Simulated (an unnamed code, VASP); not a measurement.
# ZnSe: VASP beside the unnamed code

One calculation is typed for both programs; each brings its own data sets. How far apart do they land? The cell is generated by rule, not measured, and may not be a known phase. The structure shown is the end of the unnamed-code relaxation below.

Method: plane waves, with VASP 6.6.1 beside it; PBE, in the unnamed code.

## (1) Starting point

Symmetry: I-4m2, No. 119, tetragonal system. The conventional cell has a = 4.002 Å, b = 4.002 Å, c = 5.813 Å, α = 90.00°, β = 90.00°, γ = 90.00°. Nearest to Zn lie 4 Se at 2.47 Å. Nearest to Se lie 4 Zn at 2.47 Å. Farther neighbours and most contacts between anions are not listed.

## (2) the unnamed code: relaxation, PBE

The unnamed code runs on its default PAW (the set named soft_2) files.

This run makes the geometry at which the two programs are then compared.

Contents of input.yaml:

```yaml
crystal:
  lattice:
    - [4.002, 0.0, 0.0]
    - [0.0, 4.002, 0.0]
    - [0.0, 0.0, 5.7962221264]
  atoms:
    - { symbol: Zn, position: [0.0, 0.0, 0.0] }
    - { symbol: Se, position: [0.5, 0.0, 0.25] }
    - { symbol: Zn, position: [0.5, 0.5, 0.5] }
    - { symbol: Se, position: [0.0, 0.5, 0.75] }
kpoints:
  mp_grid: { grid: [6, 6, 4] }
scf:
  occupations: { method: fixed }
  max_iter: 120
hamiltonian:
  xc: pbe
output: {}
relax:
  f_tol: 0.01
  max_steps: 40
  cell: { fix: [a, b, angles] }
```

Launch:

```bash
dft run input.yaml --threads 4 --pin off --max-ram 10240MiB --backend cpu --events-out ev --progress --plain --runs-dir out
```

Numbers of over 12 decimals in the logs are rounded to 6 here.

The log of the run:

```text
Engine: dft, x86_64-unknown-linux-gnu
Pseudopotentials: kind: paw
Pseudopotential: Zn, paw, valence charge 12, recommended cutoff 420 eV (normal), Zn.paw
Pseudopotential: Se, paw, valence charge 16, recommended cutoff 420 eV (normal), Se.paw
Functional definition: PBE
  parameter kappa = 0.804
  parameter beta = 0.066725
  exchange = pbe_x(kappa = kappa, mu = beta*pi^2/3)
  correlation = pbe_c(beta = beta)
Crystal: 4 atoms, lattice volume = 92.832 Å³
Basis set: ecut = 420 eV, 1835 PW (Γ), exchange–correlation on 54×54×80 points (8 copies of the dense FFT grid, shifted against one another)
Bands: 34, of which v1, the nominal top of the filled ones, is band 28 counted from 1 (27 counted from 0)
Symmetry: 16 space group operations
Space group: I-4m2 (ITA 119), of the structure as read, at distance tolerance 4.5e-5 Å
k-points: 30 of 144 (time reversal used)
Non-local potential: Zn, projectors of the file, l = 0: 2, l = 1: 2, l = 2: 3, l = 3: 1
Non-local potential: Se, projectors of the file, l = 0: 2, l = 1: 2, l = 2: 3, l = 3: 1
PAW form: soft (Blöchl's): semilocal exchange-correlation on the pseudo side does not see the compensation charge
PAW one-centre angular grid: Zn, 590 points (default); XC on 64 Gauss nodes
PAW one-centre angular grid: Se, 590 points (default); XC on 64 Gauss nodes
Initial density: superposition of atomic densities (neutral atoms: chi_scale 0, normalization atom), corrected by the library's trained network
Initial wavefunctions: pseudopotential atomic-orbital guess
Functional: x = pbe(κ = 0.804, μ = 0.219515), c = pbe(β = 0.066725)
SCF iter   1: F=—  HF=-17579.062046 eV  |F-HF|=—  |Δ(HF+E_count)|=         —  Δρ=7.43e-4  dr2=7.52e-4  ethr=1.77e-3  ⟨swp⟩=4.9  Hψ=3763  notcnv=0  defer=109
preconditioner: auto → Resta (q_TF=auto, 2.508 Å⁻¹)  ε∞=5.4  [insulator: Δε(μ)=1.170 eV  Ē_g=11.066 eV  n_scr=28 (ndim 8)  ℏωp=23.1 eV  f_vac=0.124  ε∞_Penn≈5.4]
SCF iter   2: F=—  HF=-17579.061827 eV  |F-HF|=—  |Δ(HF+E_count)|=   2.18e-4  Δρ=4.76e-4  dr2=3.23e-4  ethr=1.34e-6  ⟨swp⟩=2.0  Hψ=2156  notcnv=0  defer=120
SCF iter   3: F=—  HF=-17579.061904 eV  |F-HF|=—  |Δ(HF+E_count)|=   7.69e-5  Δρ=3.68e-4  dr2=6.53e-5  ethr=5.77e-7  ⟨swp⟩=2.0  Hψ=1864  notcnv=0  defer=90
automatic band count: iteration 3 solves 33 bands in place of 34: the levels show a gap, and the empty bands left out lie too high to hold charge; the band table lists the bands solved (type scf.n_extra_bands for more)
SCF iter   4: F=—  HF=-17579.061830 eV  |F-HF|=—  |Δ(HF+E_count)|=   7.42e-5  Δρ=1.08e-4  dr2=1.07e-5  ethr=1.17e-7  ⟨swp⟩=2.0  Hψ=1802  notcnv=0  defer=26
SCF iter   5: F=—  HF=-17579.061812 eV  |F-HF|=—  |Δ(HF+E_count)|=   1.84e-5  Δρ=7.85e-5  dr2=6.24e-6  ethr=1.91e-8  ⟨swp⟩=2.0  Hψ=1804  notcnv=0  defer=26
SCF iter   6: F=—  HF=-17579.061810 eV  |F-HF|=—  |Δ(HF+E_count)|=   1.37e-6  Δρ=2.33e-5  dr2=1.06e-6  ethr=1.11e-8  ⟨swp⟩=2.0  Hψ=1799  notcnv=0  defer=27
SCF iter   7: F=-17579.061811 eV  HF=-17579.061811 eV  |F-HF|=5.50e-8  |Δ(HF+E_count)|=   9.42e-7  Δρ=6.00e-6  dr2=3.74e-8  ethr=1.79e-10  ⟨swp⟩=3.1  Hψ=4416  notcnv=0
SCF 1 converged in 7 iterations: F = -17579.061811 eV  dr2 = 3.74e-8
  greatest PAW one-centre occupation: 1.000 electrons in one spin orbital (limit 2), on the Se atom at site 3 (counted from 0), in its partial waves of l = 2
relax step   1: F+E_penalty+E_count = -17579.06181127 eV  Δ(F+E_penalty+E_count) = +0.000e0 eV  max|allowed force component| = 1.054e-16 eV/Å  Δτ_max = 0.0000 Å  P = +0.855 GPa  Ω = 92.832 Å³  fix = [a, b, alpha, beta, gamma]  reactions: a +1.156, b +1.156 GPa  (7 SCF iters, dr2 threshold 1.00e-7 eV, accepted)
[...]
relax step   2: F+E_penalty+E_count = -17579.06194575 eV  Δ(F+E_penalty+E_count) = -1.345e-4 eV  max|allowed force component| = 4.337e-17 eV/Å  Δτ_max = 0.0000 Å  P = +0.721 GPa  Ω = 93.037 Å³  energy of the carried Pulay correction = -6.683e-5 eV  fix = [a, b, alpha, beta, gamma]  reactions: a +1.050, b +1.050 GPa  (4 SCF iters, dr2 threshold 1.60e-7 eV, accepted)
[...]
relax step   3: F+E_penalty+E_count = -17579.06193711 eV  Δ(F+E_penalty+E_count) = +8.634e-6 eV  max|allowed force component| = 2.082e-17 eV/Å  Δτ_max = 0.0000 Å  P = +0.677 GPa  Ω = 93.104 Å³  energy of the carried Pulay correction = -8.875e-5 eV  fix = [a, b, alpha, beta, gamma]  reactions: a +1.015, b +1.015 GPa  (4 SCF iters, dr2 threshold 9.77e-9 eV, accepted)
[...]
relax step   4: F+E_penalty+E_count = -17579.06203674 eV  Δ(F+E_penalty+E_count) = -9.963e-5 eV  max|allowed force component| = 2.429e-17 eV/Å  Δτ_max = 0.0000 Å  P = +0.677 GPa  Ω = 93.104 Å³  fix = [a, b, alpha, beta, gamma]  reactions: a +1.015, b +1.015 GPa  stress off target by 5.65e-4 GPa on what of the cell is left free  SCF on the basis re-selected at this cell (its energy is not comparable with the rows above)  (6 SCF iters)
basis re-selected at this cell: Δ(F+E_penalty+E_count) = -9.963e-5 eV, ΔP = +0.000 GPa vs the last step (what re-selecting the basis moved, of the pressure what is left beyond the Pulay correction that the steps carried, after the strain that the cell walked since its last selection, with what the two solves' SCF thresholds leave and, on support functions, any second-order correction that the steps lacked; it is no m [...]
SCF converged after 6 iterations
Free energy (F): -17579.062037 eV
Harris-Foulkes:  -17579.062037 eV  (|F-HF|=3.64e-12)
Internal energy: -17579.062037 eV  (E = F + TS)
E sigma→0 (E₀):  -17579.062037 eV
Fermi energy:    6.507091 eV
--- Per-component energies (eV) ---
  E_band       = -776.412414
  E_kinetic    = 499.221322
  E_local      = -8848.483148  (includes V_loc(G=0)·N_el)
  E_nonlocal   = 37.173323
  E_hartree    = 4096.351336
  E_xc         = -482.376762
  E_vxc        = -299.738655  (∫ρ·V_xc dr)
  E_paw        = -7479.271025  (= ΣΔE_a)
  E_vpaw       = -357.286156  (= ΣTr[D̂ρ^β])
  E_aug_tail   = -0.001848  (compensation charges beyond the density's cutoff)
  E_ewald      = -5401.675234
  E_smearing   = -0.000000  (= −TS)
  E_closure    = 0.000000  (closes the sum)
  Σ components = -17579.062037   (vs F -17579.062037, Δ=0.00e0)
--- Forces (eV/Å), atoms counted from 1 ---
  atom   1  Zn     0.00000000    -0.00000000     0.00000000
  atom   2  Se    -0.00000000     0.00000000     0.00000000
  atom   3  Zn     0.00000000    -0.00000000    -0.00000000
  atom   4  Se    -0.00000000     0.00000000     0.00000000
  max |Σ_I F_I| component: 3.04e-17 eV/Å
--- Stress (GPa, compression-positive) ---
        1.015254      -0.000000      -0.000000
       -0.000000       1.015254      -0.000000
       -0.000000      -0.000000       0.000565
  P = ⅓ Tr σ = 0.6770 GPa (6.770 kbar)
--- Relaxed structure (3 steps of the walk, 3 accepted, 1 SCFs on fresh bases) ---
  F+E_penalty+E_count = -17579.06203674 eV   max|allowed force component| = 2.429e-17 eV/Å   (the final SCF, on the basis selected at the relaxed cell)
  cell:  # Å, volume = 93.1038 Å³
    - [4.002, 0, 0]
    - [0, 4.002, 0]
    - [0, 0, 5.813173]
  atoms:
    - { symbol: Zn, position: [0, 0, 0] }
    - { symbol: Se, position: [0.5, 0, 0.25] }
    - { symbol: Zn, position: [0.5, 0.5, 0.5] }
    - { symbol: Se, position: [0, 0.5, 0.75] }
```

It took 3.4 s on 4 threads of Intel Xeon 6975P-C (Granite Rapids), shared host; peak memory 0.46 GiB.

## (3) VASP: single point, PBE

The same cell, functional and mesh now go to VASP, with its own data sets.

Lines of VASP's logs that name or quote its potential files are left out.

Contents of INCAR:

```
SYSTEM = ZnSe
PREC = Accurate
ENCUT = 500
EDIFF = 1E-06
NELM = 120
ISMEAR = 0
SIGMA = 0.01
LREAL = .FALSE.
ALGO = Normal
GGA = PE
NBANDS = 24
LORBIT = 11
LWAVE = .FALSE.
LCHARG = .FALSE.
ISIF = 2
LASPH = .TRUE.
GGA_COMPAT = .FALSE.
EFERMI = MIDGAP
```

Contents of POSCAR:

```
ZnSe
1.0
    4.0020000000      0.0000000000      0.0000000000
    0.0000000000      4.0020000000      0.0000000000
    0.0000000000      0.0000000000      5.8131728027
Zn Se
2 2
Direct
    0.0000000000      0.0000000000      0.0000000000
    0.5000000000      0.5000000000      0.5000000000
    0.5000000000      0.0000000000      0.2500000000
    0.0000000000      0.5000000000      0.7500000000
```

Contents of KPOINTS:

```
Automatic mesh
0
Gamma
6 6 4
0 0 0
```

Potentials, in the order of the species: Zn and Se (PBE family, release 64).

Launch:

```bash
mpirun -np 1 vasp_std
```

The log of the run:

```text
[banner, memory and clock lines left out]
running    1 mpi-ranks, on    1 nodes
 distrk:  each k-point on    1 cores,    1 groups
 distr:  one band on    1 cores,    1 groups

 POSCAR found type information on POSCAR ZnSe
 POSCAR found :  2 types and       4 ions
 LDA part: xc-table for (Slater+PW92), standard interpolation
 POSCAR, INCAR and KPOINTS ok, starting setup
 FFT: planning ... GRIDC
 FFT: planning ... GRID_SOFT
 FFT: planning ... GRID
 WAVECAR not read
 entering main loop
       N       E                     dE             d eps       ncg     rms          rms(c)
DAV:   1     0.221100301324E+03    0.22110E+03   -0.16833E+04  1440   0.166E+03
DAV:   2     0.645205738393E+01   -0.21465E+03   -0.20745E+03  1504   0.341E+02
DAV:   3    -0.123364109047E+02   -0.18788E+02   -0.18664E+02  1760   0.102E+02
DAV:   4    -0.126307206785E+02   -0.29431E+00   -0.29418E+00  1624   0.133E+01
DAV:   5    -0.126328629425E+02   -0.21423E-02   -0.21421E-02  1792   0.105E+00    0.645E+00
DAV:   6    -0.120687755403E+02    0.56409E+00   -0.13993E+00  2088   0.311E+01    0.495E+00
DAV:   7    -0.120520137775E+02    0.16762E-01   -0.74469E-01  1576   0.530E+00    0.196E+00
DAV:   8    -0.120520294367E+02   -0.15659E-04   -0.17216E-02  1648   0.167E+00    0.613E-01
DAV:   9    -0.120524054445E+02   -0.37601E-03   -0.47760E-03  1872   0.112E+00    0.106E-01
DAV:  10    -0.120525102478E+02   -0.10480E-03   -0.58712E-04  1640   0.370E-01    0.519E-02
DAV:  11    -0.120526311349E+02   -0.12089E-03   -0.21637E-04  1576   0.945E-02    0.113E-02
DAV:  12    -0.120526357475E+02   -0.46126E-05   -0.10630E-05  1976   0.478E-02    0.601E-03
DAV:  13    -0.120526369240E+02   -0.11765E-05   -0.66131E-06  1544   0.203E-02    0.235E-03
DAV:  14    -0.120526368493E+02    0.74699E-07   -0.26959E-07  1000   0.629E-03
   1 F= -.12052637E+02 E0= -.12052637E+02  d E =0.000000E+00
```

From OUTCAR (step 3):

```text
ion  position               nearest neighbor table
   1  0.000  0.000  0.000-   3 2.47   4 2.47   4 2.47   3 2.47
   2  0.500  0.500  0.500-   3 2.47   4 2.47   3 2.47   4 2.47
   3  0.500  0.000  0.250-   1 2.47   2 2.47   2 2.47   1 2.47
   4  0.000  0.500  0.750-   1 2.47   2 2.47   1 2.47   2 2.47

  LATTYP: Found a simple tetragonal cell.
 ALAT       =     4.0020000000
 C/A-ratio  =     1.4525669172

 Subroutine GETGRP returns: Found  8 space group operations
 (whereof  8 operations were pure point group operations)

The static configuration has the point symmetry D_2d.

 Found     30 irreducible k-points:

   k-points           NKPTS =     30   k-points in BZ     NKDIM =     30   number of bands    NBANDS=     24

   dimension x,y,z NGX =    30 NGY =   30 NGZ =   42
   dimension x,y,z NGXF=    60 NGYF=   60 NGZF=   84

   ENCUT  =  500.0 eV  36.75 Ry    6.06 a.u.   7.30  7.30 10.60*2*pi/ulx,y,z

   NELECT =      36.0000    total number of electrons

 k-points in reciprocal lattice and weights: Automatic mesh
   0.00000000  0.00000000  0.00000000       0.007
   0.16666667  0.00000000  0.00000000       0.028
   0.33333333  0.00000000  0.00000000       0.028
   0.50000000  0.00000000  0.00000000       0.014
   0.16666667  0.16666667  0.00000000       0.028
   0.33333333  0.16666667  0.00000000       0.056
   0.50000000  0.16666667  0.00000000       0.028
   0.33333333  0.33333333  0.00000000       0.028
   0.50000000  0.33333333  0.00000000       0.028
[...]
0.50000000  0.33333333  0.50000000       0.028
   0.50000000  0.50000000  0.50000000       0.007

 average (electrostatic) potential at core
       1 -37.2335       2 -37.2335       3 -56.1125       4 -56.1125

 E-fermi :   2.0379

 k-point     1 :       0.0000    0.0000    0.0000
  band No.  band energies     occupation
    ...
     14      -0.5876      2.00000
     15      -0.5876      2.00000
     16       1.3547      2.00000
     17       1.4565      2.00000
     18       1.4565      2.00000
     19       2.6192      0.00000
     20       4.5381      0.00000
     21       5.0456      0.00000
     22       7.2298      0.00000
     23       7.2298      0.00000
    ...

 k-point     2 :       0.1667    0.0000    0.0000
  band No.  band energies     occupation
    ...
     14      -1.2018      2.00000
     15      -0.4127      2.00000
     16       0.0566      2.00000
     17       0.9649      2.00000
     18       1.3836      2.00000
     19       3.7984      0.00000
     20       4.9207      0.00000
     21       6.0858      0.00000
     22       6.9277      0.00000
     23       7.4197      0.00000
    ...

 k-point     3 :       0.3333    0.0000    0.0000
  band No.  band energies     occupation
    ...
     14      -1.6595      2.00000
     15      -1.5366      2.00000
     16      -0.0274      2.00000
     17       0.0497      2.00000
     18       1.1192      2.00000
     19       4.9244      0.00000
     20       5.3874      0.00000
     21       7.0647      0.00000
     22       7.7338      0.00000
     23       7.9397      0.00000
    ...

  Total        0.7112946      0.7112946      0.1237778      0.0000000      0.0000000      0.0000000
  in kB       12.2403185     12.2403185      2.1300317      0.0000000      0.0000000      0.0000000
  external PRESSURE =       8.8702229 kB  Pullay stress =       0.0000000 kB

  energy-cutoff  :      500.00
  volume of cell :       93.10
      direct lattice vectors                 reciprocal lattice vectors
     4.002000000  0.000000000  0.000000000     0.249875062  0.000000000  0.000000000
     0.000000000  4.002000000  0.000000000     0.000000000  0.249875062  0.000000000
     0.000000000  0.000000000  5.813172803     0.000000000  0.000000000  0.172023099

 POSITION                                       TOTAL-FORCE (eV/Angst)
 -----------------------------------------------------------------------------------
      0.00000      0.00000      0.00000         0.000000     -0.000000     -0.000000
      2.00100      2.00100      2.90659        -0.000000     -0.000000      0.000000
      2.00100      0.00000      1.45329         0.000000      0.000000     -0.000000
      0.00000      2.00100      4.35988         0.000000      0.000000     -0.000000
 -----------------------------------------------------------------------------------
    total drift:                                0.000000      0.000000      0.000000

  FREE ENERGIE OF THE ION-ELECTRON SYSTEM (eV)
  ---------------------------------------------------
  free  energy   TOTEN  =       -12.0526368493 eV

  energy  without entropy=      -12.0526368493  energy(sigma->0) =      -12.05263685

 total charge
# of ion       s       p       d       tot
------------------------------------------
    1        0.529   0.429   9.784  10.742
    2        0.529   0.429   9.784  10.742
    3        1.437   2.416   0.028   3.882
    4        1.437   2.416   0.028   3.882
--------------------------------------------------
tot          3.932   5.691  19.624  29.247

[... 3 further parts left out ...]
```

The run ends at a pressure of 0.89 GPa.

## (4) Comparison

Known differences besides the potentials themselves: fixed occupations in the unnamed code, narrow Gaussian smearing in VASP; the data sets hold 56 valence electrons in the unnamed code (on its default PAW (the set named soft_2) files) and 36 in VASP; the cutoff is 420 eV in the unnamed code and 500 eV in VASP; the unnamed code's pressure holds a Pulay correction, VASP's none. Total energies have different zeros and are not compared.

Both answers:

```
              quantity  unnamed  VASP  difference
        pressure (GPa)    0.68   0.89       -0.21
gap on the k mesh (eV)   1.161  1.163      -0.002
```

A gap on the mesh is an upper bound, since the band edges may lie between its points.

## (5) Outcome

```
difference in gap on the k mesh (single point, PBE) : -0.0015 eV
```

The difference in gap on the k mesh is -0.0015 eV (single point, PBE), within the 0.08 eV picked in this series as the mark of a large difference. The data sets hold unlike numbers of valence electrons (56 in the unnamed code and 36 in VASP), so part of the differences may come from the potentials. Such differences can come from data sets, numerical settings and the points named under the comparisons, not from the functional's error against experiment.

[Lines on the potential files, build, host, timing and source positions are cut from VASP's logs without a mark.]

[Logs are printed without paths, hosts, clocks, repeated set-up lines and the standing remarks that a program may print on its own settings, such as how far it seeks lower states.]

[Hosts, paths, dates, database ids (printed as entryN), source tags and the programs' standing remarks are cut or masked in the printed files.]

[VASP runs that did not converge can be left out without a line of their own.]
